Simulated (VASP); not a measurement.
VASP runs on Ti2Ag (space group I4/mmm) share one base input (PBEsol GGA, plane waves, VASP's PBE PAW potentials (set 64)) and change the settings named in each case.

### POSCAR
```
Ti2Ag
1
   -1.5031490000     1.5031490000     6.0343380000
    1.5031490000    -1.5031490000     6.0343380000
    1.5031490000     1.5031490000    -6.0343380000
Ti Ag
2 1
Direct
  0.3284900000   0.3284900000   0.0000000000
  0.6715100000   0.6715100000   0.0000000000
  0.0000000000   0.0000000000   0.0000000000
```

**KPOINTS**
```
Automatic mesh
0
Gamma
11 11 11
0 0 0
```

**INCAR**
```
! general
SYSTEM  = Ti2Ag
PREC    = Accurate
ENCUT   = 300
LREAL   = .False.   ! projection in real space or not
LASPH   = .True.

! electronic loop
EDIFF   = 1E-6
NELM    = 100   ! most electronic steps
ALGO    = Normal   ! blocked Davidson
LMAXMIX = 4   ! l cut-off of mixed one-centre charges

! smearing
ISMEAR  = 0   ! Gaussian
SIGMA   = 0.272   ! width (eV)

! functional
GGA     = PS

! ions
ISIF    = 2   ! forces and stress, cell fixed

! output
LWAVE   = .False.
LCHARG  = .False.
```

POTCAR, in this order: Ti_sv Ag (PBE.64 set). Program: vasp_std.

Task: The input is changed, and against the base run the pressure decreases by 0.05 GPa; the largest force decreases by 0.007 eV/Å. Which change was made?
A. KPOINTS 1×1×1 Γ-centred mesh
B. GGA removed, POTCAR Ti_sv Ag (LDA.64 set)
C. GGA_COMPAT = .FALSE., LNONCOLLINEAR = .TRUE., LSORBIT = .TRUE., MAGMOM = 0.0 0.0 0.0 0.0 0.0 0.0 0.0 0.0 0.0, program vasp_ncl

Result: C, GGA_COMPAT = .FALSE., LNONCOLLINEAR = .TRUE., LSORBIT = .TRUE., MAGMOM = 0.0 0.0 0.0 0.0 0.0 0.0 0.0 0.0 0.0, program vasp_ncl

At this cut-off the stress carries a Pulay error, which pulls relaxed volumes low.

The structure comes from a computed database's Ti2Ag entry (I4/mmm); how it stands against other phases isn't given here. The cell was not relaxed at this level, forces remain on its atoms, and it may have been scaled. The electron count is odd and the run is not spin-polarised, which forces a metal.
